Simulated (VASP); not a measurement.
A 63-atom supercell of GaP (zinc blende) holds P vacancy in charge state -2. It is relaxed twice with PBE, for total moments of 1 and 3 μB. The energies compared are HSE06 single points at these two geometries, with the moment held at the same values. Method: HSE06 screened hybrid, VASP's PBE PAW potentials (set 64) (plane waves; VASP). Settings: PREC = Normal, LREAL = Auto, ISYM = 0, NELECT = 253.0, EDIFF = 1E-5, 400 eV cut-off, 1×1×1 Γ-centred mesh, Gaussian smearing of 0.050 eV, potentials Ga P.

The cell is charged, with a uniform compensating background. The supercell is sampled at Γ alone, which is coarse: total energies, pressure and levels can be off, energies of defects by several tenths of an eV.

Question: Which spin state lies lower, and by how much?

Answer: The state with 1 μB lies lower, by 0.12 eV.

The cell is a supercell with a defect, built from GaP (zinc blende). The cell's shape and the atomic positions come from PBE relaxations.
